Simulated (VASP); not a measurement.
Computed with r2SCAN meta-GGA, VASP's PBE PAW potentials (set 64) (plane waves; VASP).

A VASP calculation is set up with these files.

### INCAR
```
ALGO = Normal
EDIFF = 1E-7
ENCUT = 400
ISIF = 2
ISMEAR = -5
LASPH = .True.
LCHARG = .False.
LMAXMIX = 4
LMIXTAU = .True.
LORBIT = 11
LREAL = .False.
LWAVE = .False.
METAGGA = R2SCAN
NEDOS = 601
NELM = 100
PREC = Accurate
SYSTEM = SiRu
```

File KPOINTS_OPT:
```
k-points along high-symmetry lines
10
Line-mode
Reciprocal
  0.000000   0.000000   0.000000 ! GAMMA
  0.000000   0.500000   0.000000 ! X

  0.000000   0.500000   0.000000 ! X
  0.500000   0.500000   0.000000 ! M

  0.500000   0.500000   0.000000 ! M
  0.000000   0.000000   0.000000 ! GAMMA

  0.000000   0.000000   0.000000 ! GAMMA
  0.500000   0.500000   0.500000 ! R

  0.500000   0.500000   0.500000 ! R
  0.000000   0.500000   0.000000 ! X

  0.500000   0.500000   0.500000 ! R
  0.500000   0.500000   0.000000 ! M
```

File KPOINTS:
```
Automatic mesh
0
Gamma
14 14 14
0 0 0
```

POSCAR:
```
SiRu
1
    2.9151042807     0.0000000000     0.0000000000
    0.0000000000     2.9151042807     0.0000000000
    0.0000000000     0.0000000000     2.9151042807
Ru Si
1 1
Direct
  0.0000000000   0.0000000000   0.0000000000
  0.5000000000   0.5000000000   0.5000000000
```

POTCAR, in this order: Ru_pv Si (PBE.64 set). Program: vasp_std.

Output of the run:

**OUTCAR**
```
 ion  position               nearest neighbor table
   1  0.000  0.000  0.000-   2 2.52   2 2.52   2 2.52   2 2.52   2 2.52   2 2.52   2 2.52   2 2.52
  LATTYP: Found a simple cubic cell.
 ALAT       =     2.9151042807
 Subroutine PRICEL returns:
 Original cell was already a primitive cell.
 Subroutine GETGRP returns: Found 48 space group operations
The static configuration has the point symmetry O_h .
The dynamic configuration has the point symmetry O_h .
 Subroutine INISYM returns: Found 48 space group operations
 Subroutine IBZKPT returns following result:
 Found    120 irreducible k-points:

 Following reciprocal coordinates:
            Coordinates               Weight
  0.000000  0.000000  0.000000      1.000000
  0.071429  0.000000  0.000000      6.000000
  0.142857  0.000000  0.000000      6.000000
  0.214286  0.000000  0.000000      6.000000
  0.285714  0.000000  0.000000      6.000000
  0.357143  0.000000  0.000000      6.000000
  0.428571  0.000000  0.000000      6.000000
  0.500000  0.000000  0.000000      3.000000
  0.071429  0.071429  0.000000     12.000000
  0.142857  0.071429  0.000000     24.000000
  0.214286  0.071429  0.000000     24.000000
  0.285714  0.071429  0.000000     24.000000
  0.357143  0.071429  0.000000     24.000000
  0.428571  0.071429  0.000000     24.000000
  0.500000  0.071429  0.000000     12.000000
  0.142857  0.142857  0.000000     12.000000
  0.214286  0.142857  0.000000     24.000000
  0.285714  0.142857  0.000000     24.000000
  0.357143  0.142857  0.000000     24.000000
  0.428571  0.142857  0.000000     24.000000
  0.500000  0.142857  0.000000     12.000000
  0.214286  0.214286  0.000000     12.000000
  0.285714  0.214286  0.000000     24.000000
  0.357143  0.214286  0.000000     24.000000
  0.428571  0.214286  0.000000     24.000000
  0.500000  0.214286  0.000000     12.000000
  0.285714  0.285714  0.000000     12.000000
  0.357143  0.285714  0.000000     24.000000
  0.428571  0.285714  0.000000     24.000000
  0.500000  0.285714  0.000000     12.000000
  0.357143  0.357143  0.000000     12.000000
  0.428571  0.357143  0.000000     24.000000
  0.500000  0.357143  0.000000     12.000000
  0.428571  0.428571  0.000000     12.000000
  0.500000  0.428571  0.000000     12.000000
  0.500000  0.500000  0.000000      3.000000
  0.071429  0.071429  0.071429      8.000000
  0.142857  0.071429  0.071429     24.000000
  0.214286  0.071429  0.071429     24.000000
  0.285714  0.071429  0.071429     24.000000
   k-points           NKPTS =    120   k-points in BZ     NKDIM =    120   number of bands    NBANDS=     13
   number of dos      NEDOS =    601   number of ions     NIONS =      2
   total plane-waves  NPLWV =   8000
   dimension x,y,z NGX =    20 NGY =   20 NGZ =   20
   dimension x,y,z NGXF=    40 NGYF=   40 NGZF=   40
   ions per type =               1   1
   PREC   = accura    normal or accurate (medium, high low for compatibility)
   ISTART =      0    job   : 0-new  1-cont  2-samecut
   ICHARG =      2    charge: 1-file 2-atom 10-const
   ISPIN  =      1    spin polarized calculation?
   LNONCOLLINEAR =      F non collinear calculations
   LSORBIT =      F    spin-orbit coupling
   INIWAV =      1    electr: 0-lowe 1-rand  2-diag
   ENCUT  =  400.0 eV  29.40 Ry    5.42 a.u.   4.75  4.75  4.75*2*pi/ulx,y,z
   NELM   =    100;   NELMIN=  2; NELMDL= -5     # of ELM steps
   EDIFF  = 0.1E-06   stopping-criterion for ELM
   LREAL  =      F    real-space projection
   NLSPLINE    = F    spline interpolate recip. space projectors
   LMAXMIX     =    4 max onsite mixed and CHGCAR
   VOSKOWN=      0    Vosko Wilk Nusair interpolation
...
```

OSZICAR:
```
       N       E                     dE             d eps       ncg     rms          rms(c)
DAV:   1     0.814443823123E+02    0.81444E+02   -0.93133E+03  3184   0.115E+03
DAV:   2    -0.387530645802E+02   -0.12020E+03   -0.11697E+03  3470   0.326E+02
DAV:   3    -0.409864542900E+02   -0.22334E+01   -0.22093E+01  3883   0.449E+01
DAV:   4    -0.410088143179E+02   -0.22360E-01   -0.22338E-01  3632   0.444E+00
DAV:   5    -0.410095210180E+02   -0.70670E-03   -0.70726E-03  4420   0.551E-01    0.202E+01
DAV:   6    -0.354616029596E+02    0.55479E+01   -0.71577E+00  3130   0.346E+01    0.402E+00
DAV:   7    -0.354626761928E+02   -0.10732E-02   -0.87254E-01  3140   0.115E+01    0.392E+00
DAV:   8    -0.354754170226E+02   -0.12741E-01   -0.37360E-02  3255   0.247E+00    0.122E+00
DAV:   9    -0.354839223797E+02   -0.85054E-02   -0.39478E-02  3450   0.215E+00    0.438E-01
DAV:  10    -0.354853320241E+02   -0.14096E-02   -0.32109E-03  3595   0.637E-01    0.175E-01
DAV:  11    -0.354852762404E+02    0.55784E-04   -0.39938E-04  3790   0.254E-01    0.309E-02
DAV:  12    -0.354853274507E+02   -0.51210E-04   -0.19511E-04  3345   0.195E-01    0.196E-02
DAV:  13    -0.354854194948E+02   -0.92044E-04   -0.47793E-05  3420   0.916E-02    0.878E-03
DAV:  14    -0.354854222623E+02   -0.27676E-05   -0.12685E-06  4530   0.119E-02    0.251E-03
DAV:  15    -0.354854232300E+02   -0.96763E-06   -0.16634E-07  2579   0.444E-03    0.157E-03
DAV:  16    -0.354854239234E+02   -0.69345E-06   -0.63866E-08  2218   0.278E-03    0.411E-04
DAV:  17    -0.354854242550E+02   -0.33158E-06   -0.20606E-08  1915   0.165E-03    0.793E-05
DAV:  18    -0.354854241870E+02    0.67991E-07   -0.12529E-09  1925   0.330E-04
   1 F= -.35485424E+02 E0= -.35485424E+02  d E =0.000000E+00
       N       E                     dE             ncg
```

### OUTCAR
```
------------------------ aborting loop because EDIFF is reached ----------------------------------------
  FORCE on cell =-STRESS in cart. coord.  units (eV):
  Direction    XX          YY          ZZ          XY          YZ          ZX
  --------------------------------------------------------------------------------------
  Total       -0.0518158     -0.0518158     -0.0518158     -0.0000000      0.0000000     -0.0000000
  in kB       -3.3512807     -3.3512807     -3.3512807     -0.0000000      0.0000000     -0.0000000
  external PRESSURE =      -3.3512807 kB  Pullay stress =       0.0000000 kB
  volume of cell :       24.77
      direct lattice vectors                 reciprocal lattice vectors
     2.915104281  0.000000000  0.000000000     0.343040901  0.000000000  0.000000000
     0.000000000  2.915104281  0.000000000     0.000000000  0.343040901  0.000000000
     0.000000000  0.000000000  2.915104281     0.000000000  0.000000000  0.343040901
 POSITION                                       TOTAL-FORCE (eV/Angst)
 -----------------------------------------------------------------------------------
      0.00000      0.00000      0.00000         0.000000      0.000000      0.000000
      1.45755      1.45755      1.45755         0.000000      0.000000      0.000000
 -----------------------------------------------------------------------------------
    total drift:                               -0.000000      0.000000     -0.000000
  FREE ENERGIE OF THE ION-ELECTRON SYSTEM (eV)
  ---------------------------------------------------
  free  energy   TOTEN  =       -35.4854241870 eV

  energy  without entropy=      -35.4854241870  energy(sigma->0) =      -35.48542419

 total charge

# of ion       s       p       d       tot
------------------------------------------
    1        0.333   6.325   6.245  12.903
    2        0.710   0.847   0.000   1.557
--------------------------------------------------
tot          1.043   7.172   6.245  14.461
```
(Selected blocks of OUTCAR.)

For a metal the tetrahedron method with Blöchl corrections gives inexact stress and forces.

The structure was generated: SiRu was put into the CsCl type (Pm-3m), which need not be its known phase. It was relaxed first, which changed the volume by -7 %.
